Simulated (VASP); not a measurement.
Input:

```yaml
crystal:
  lattice:
    - [3.04191, 0.00000, 0.00000]
    - [-1.52095, 2.63437, 0.00000]
    - [0.00000, 0.00000, 4.80235]
  atoms:
    - { symbol: Fe, position: [0.33333, 0.66667, 0.99709] }
    - { symbol: Fe, position: [0.66667, 0.33333, 0.49709] }
    - { symbol: C, position: [0.33333, 0.66667, 0.37791] }
    - { symbol: C, position: [0.66667, 0.33333, 0.87791] }
```

The numbers are results of r2SCAN meta-GGA, VASP's PBE PAW potentials (set 64) (plane waves; VASP), not measurements. Numerical set-up: 520 eV cut-off, 13×13×7 Γ-centred mesh, tetrahedra with Blöchl corrections, potentials Fe C.

The cores are frozen, which limits the accuracy of field gradients.

### Question
Give the principal components of the electric field gradient (V/Å²) and the asymmetry η at each nucleus.

### Answer

```
atom   Vxx   Vyy   Vzz     η
----  ----  ----  ----  ----
Fe1   -4.7  -4.7   9.3  0.00
Fe2   -4.7  -4.7   9.3  0.00
C3     0.6   0.6  -1.3  0.00
C4     0.6   0.6  -1.3  0.00
```

The structure was generated: FeC was put into the wurtzite type (P6_3mc), which need not be its known phase. It was relaxed first, which changed the volume by -31 %. The run is not spin-polarised, so no magnetic state was tried.
